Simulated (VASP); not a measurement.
All values below come from PBE GGA, VASP's PBE PAW potentials (set 64) (plane waves; VASP).

A VASP calculation is set up with these files.

POSCAR:
```
CdSe
1
    2.1922128721    -3.7970238252     0.0000000000
    2.1922128721     3.7970238252     0.0000000000
    0.0000000000     0.0000000000     7.1374483480
Cd Se
2 2
Direct
  0.6666670000   0.3333330000   0.5001024707
  0.3333330000   0.6666670000   0.0001024707
  0.6324549940   0.2991209940   0.8758975293
  0.3333330000   0.6666670000   0.3758975293
```

### INCAR
```
ALGO = Normal
EDIFF = 1E-7
ENCUT = 480
GGA = PE
ISIF = 2
ISMEAR = 0
LASPH = .True.
LCHARG = .False.
LMAXMIX = 4
LREAL = .False.
LWAVE = .False.
NELM = 100
PREC = Accurate
SIGMA = 0.05
SYSTEM = CdSe
```

### KPOINTS
```
Automatic mesh
0
Gamma
6 6 4
0 0 0
```

POTCAR, in this order: Cd Se (PBE.64 set). Program: vasp_std.

What VASP printed:

### OSZICAR
```
       N       E                     dE             d eps       ncg     rms          rms(c)
DAV:   1     0.231641385594E+03    0.23164E+03   -0.16427E+04  3344   0.137E+03
DAV:   2     0.771458789247E+00   -0.23087E+03   -0.22628E+03  3770   0.337E+02
DAV:   3    -0.116090361416E+02   -0.12380E+02   -0.12344E+02  4028   0.784E+01
DAV:   4    -0.117151295517E+02   -0.10609E+00   -0.10606E+00  3662   0.714E+00
DAV:   5    -0.117160694935E+02   -0.93994E-03   -0.93989E-03  4070   0.614E-01    0.828E+00
DAV:   6    -0.109688641116E+02    0.74721E+00   -0.17065E+00  3878   0.126E+01    0.651E+00
DAV:   7    -0.109377723940E+02    0.31092E-01   -0.58020E-01  3812   0.419E+00    0.262E+00
DAV:   8    -0.109366285853E+02    0.11438E-02   -0.62186E-02  3452   0.274E+00    0.363E-01
DAV:   9    -0.109364491136E+02    0.17947E-03   -0.98076E-03  3800   0.124E+00    0.117E-01
DAV:  10    -0.109365801559E+02   -0.13104E-03   -0.96707E-04  3680   0.371E-01    0.741E-02
DAV:  11    -0.109367158643E+02   -0.13571E-03   -0.35511E-04  3548   0.133E-01    0.244E-02
DAV:  12    -0.109366841196E+02    0.31745E-04   -0.14300E-04  4034   0.123E-01    0.774E-03
DAV:  13    -0.109366880103E+02   -0.38906E-05   -0.20406E-05  3560   0.252E-02    0.826E-03
DAV:  14    -0.109366874826E+02    0.52770E-06   -0.16490E-06  4034   0.788E-03    0.393E-03
DAV:  15    -0.109366878424E+02   -0.35980E-06   -0.29956E-07  3542   0.298E-03    0.654E-04
DAV:  16    -0.109366878010E+02    0.41401E-07   -0.24004E-08  2506   0.865E-04
   1 F= -.10936688E+02 E0= -.10936688E+02  d E =-.262555E-14
```

File OUTCAR:
```
------------------------ aborting loop because EDIFF is reached ----------------------------------------
  FORCE on cell =-STRESS in cart. coord.  units (eV):
  Direction    XX          YY          ZZ          XY          YZ          ZX
  --------------------------------------------------------------------------------------
  Total        0.4761175      0.2924150      0.3633112      0.8477007     -0.1264686     -0.4929980
  in kB        6.4198628      3.9428587      4.8988066     11.4302076     -1.7052740     -6.6474749
  external PRESSURE =       5.0871760 kB  Pullay stress =       0.0000000 kB
  volume of cell :      118.82
      direct lattice vectors                 reciprocal lattice vectors
     2.192212872 -3.797023825  0.000000000     0.228080040 -0.131682081  0.000000000
     2.192212872  3.797023825  0.000000000     0.228080040  0.131682081  0.000000000
     0.000000000  0.000000000  7.137448348     0.000000000  0.000000000  0.140106093
 POSITION                                       TOTAL-FORCE (eV/Angst)
 -----------------------------------------------------------------------------------
      2.19221     -1.26568      3.56946        -0.016582     -0.001334     -0.001686
      2.19221      1.26568      0.00073        -0.647091     -0.146589      0.069840
      2.04221     -1.26568      6.25167         0.721516      0.152968     -0.086513
      2.19221      1.26568      2.68295        -0.057843     -0.005044      0.018358
 -----------------------------------------------------------------------------------
    total drift:                                0.000042     -0.000034      0.000198
  FREE ENERGIE OF THE ION-ELECTRON SYSTEM (eV)
  ---------------------------------------------------
  free  energy   TOTEN  =       -10.9366878010 eV

  energy  without entropy=      -10.9366878010  energy(sigma->0) =      -10.93668780
```
(Selected blocks of OUTCAR.)

The compound is CdSe in the wurtzite structure. This cell was strained or had an atom moved on purpose.
